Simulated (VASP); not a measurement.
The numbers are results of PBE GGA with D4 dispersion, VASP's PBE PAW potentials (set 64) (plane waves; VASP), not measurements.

Input for VASP

**POSCAR**
```
GaN
1
    1.5950000000    -2.7626210000     0.0000000000
    1.5950000000     2.7626210000     0.0000000000
    0.0000000000     0.0000000000     5.1900000000
Ga N
2 2
Direct
  0.6666670000   0.3333330000   0.5000000000
  0.3333330000   0.6666670000   0.0000000000
  0.6666670000   0.3333330000   0.8770000000
  0.3333330000   0.6666670000   0.3770000000
```

INCAR:
```
SYSTEM = GaN
PREC = Accurate; ENCUT = 520; LREAL = F
LASPH = T
EDIFF = 1E-6; NELM = 100; ALGO = Normal
LMAXMIX = 4
ISMEAR = 0; SIGMA = 0.05
GGA = PE; IVDW = 13
IBRION = 2; NSW = 60; ISIF = 3
EDIFFG = -0.02
LWAVE = F; LCHARG = F
```

File KPOINTS:
```
Automatic mesh
0
Gamma
7 7 4
0 0 0
```

POTCAR, in this order: Ga_d N (PBE.64 set). Program: vasp_std.

The resulting files:

OSZICAR:
```
       N       E                     dE             d eps       ncg     rms          rms(c)
DAV:   1     0.279795149750E+03    0.27980E+03   -0.18724E+04  1086   0.306E+03
DAV:   2     0.768275709269E+01   -0.27211E+03   -0.26268E+03  1194   0.531E+02
DAV:   3    -0.270555691744E+02   -0.34738E+02   -0.34511E+02  1242   0.157E+02
DAV:   4    -0.283024574446E+02   -0.12469E+01   -0.12443E+01  1482   0.323E+01
DAV:   5    -0.283203103097E+02   -0.17853E-01   -0.17850E-01  1166   0.348E+00    0.109E+01
DAV:   6    -0.242007177363E+02    0.41196E+01   -0.15349E+01  1890   0.578E+01    0.312E+00
DAV:   7    -0.243272184044E+02   -0.12650E+00   -0.17679E+00  1164   0.111E+01    0.271E+00
DAV:   8    -0.243257894912E+02    0.14289E-02   -0.27354E-01  1670   0.836E+00    0.839E-01
DAV:   9    -0.243039733648E+02    0.21816E-01   -0.11228E-01  1882   0.576E+00    0.336E-01
DAV:  10    -0.243049053436E+02   -0.93198E-03   -0.57978E-03  1260   0.833E-01    0.146E-01
DAV:  11    -0.243048661467E+02    0.39197E-04   -0.13710E-03  1604   0.715E-01    0.216E-02
DAV:  12    -0.243048804043E+02   -0.14258E-04   -0.17144E-04  1190   0.101E-01    0.136E-02
DAV:  13    -0.243048799208E+02    0.48350E-06   -0.20182E-05  1484   0.101E-01    0.318E-03
DAV:  14    -0.243048804219E+02   -0.50108E-06   -0.46312E-06  1248   0.193E-02
   1 F= -.25905987E+02 E0= -.25905987E+02  d E =-.259060E+02
       N       E                     dE             d eps       ncg     rms          rms(c)
DAV:   1    -0.243046388132E+02    0.24111E-03   -0.14055E-01  1290   0.857E+00    0.592E-01
DAV:   2    -0.242979125856E+02    0.67262E-02   -0.19267E-02  1512   0.347E+00    0.287E-01
DAV:   3    -0.242958393281E+02    0.20733E-02   -0.44201E-03  1676   0.152E+00    0.607E-02
DAV:   4    -0.242957833509E+02    0.55977E-04   -0.73628E-04  1056   0.246E-01    0.468E-02
DAV:   5    -0.242956997150E+02    0.83636E-04   -0.80122E-05  1528   0.818E-02    0.229E-02
DAV:   6    -0.242956700866E+02    0.29628E-04   -0.32070E-05  1488   0.753E-02    0.302E-03
DAV:   7    -0.242956700428E+02    0.43800E-07   -0.10828E-06   738   0.121E-02
   2 F= -.25906087E+02 E0= -.25906087E+02  d E =-.100281E-03
       N       E                     dE             d eps       ncg     rms          rms(c)
DAV:   1    -0.243016392939E+02   -0.59692E-02   -0.26953E-02  1296   0.378E+00    0.258E-01
DAV:   2    -0.243003598711E+02    0.12794E-02   -0.36339E-03  1494   0.151E+00    0.126E-01
DAV:   3    -0.242999579780E+02    0.40189E-03   -0.85795E-04  1652   0.677E-01    0.262E-02
DAV:   4    -0.242999475634E+02    0.10415E-04   -0.14589E-04  1056   0.109E-01    0.206E-02
DAV:   5    -0.242999324759E+02    0.15088E-04   -0.13267E-05  1534   0.336E-02    0.110E-02
DAV:   6    -0.242999253833E+02    0.70925E-05   -0.68220E-06  1270   0.357E-02    0.112E-03
DAV:   7    -0.242999253916E+02   -0.82264E-08   -0.39111E-07   552   0.749E-03
   3 F= -.25906259E+02 E0= -.25906259E+02  d E =-.271714E-03
```

OUTCAR:
```
------------------------ aborting loop because EDIFF is reached ----------------------------------------
  Edisp (eV):   -1.60633
  FORCE on cell =-STRESS in cart. coord.  units (eV):
  Direction    XX          YY          ZZ          XY          YZ          ZX
  --------------------------------------------------------------------------------------
  Total      -0.00715    -0.00715     0.03345     0.00000     0.00000     0.00000
  in kB      -0.25125    -0.25125     1.17563     0.00000     0.00000     0.00000
  external pressure =        0.22 kB  Pullay stress =        0.00 kB
  volume of cell :       45.59
      direct lattice vectors                 reciprocal lattice vectors
     1.592915741 -2.759010958 -0.000000000     0.313889798 -0.181224362  0.000000000
     1.592915741  2.759010958  0.000000000     0.313889798  0.181224362 -0.000000000
     0.000000000  0.000000000  5.186933133     0.000000000 -0.000000000  0.192792152
  FREE ENERGIE OF THE ION-ELECTRON SYSTEM (eV)
  ---------------------------------------------------
  free  energy   TOTEN  =       -25.9062585111 eV

  energy  without entropy=      -25.9062585111  energy(sigma->0) =      -25.90625851

 reached required accuracy - stopping structural energy minimisation
```
(Selected blocks of OUTCAR.)

### CONTCAR
```
GaN
   1.00000000000000
     1.5929157413489174   -2.7590109582694629   -0.0000000000000000
     1.5929157413489174    2.7590109582694629    0.0000000000000000
     0.0000000000000000    0.0000000000000000    5.1869331331006041
  Ga              N
     2     2
Direct
     0.6666669999999968    0.3333330000000032    0.5000401171733369
     0.3333330000000032    0.6666669999999968    0.0000401171733368
     0.6666669999999968    0.3333330000000032    0.8769598828266656
     0.3333330000000032    0.6666669999999968    0.3769598828266656
```

The compound is GaN in the wurtzite structure. This run relaxes it. Symmetry was kept, so distortions that lower it aren't found.
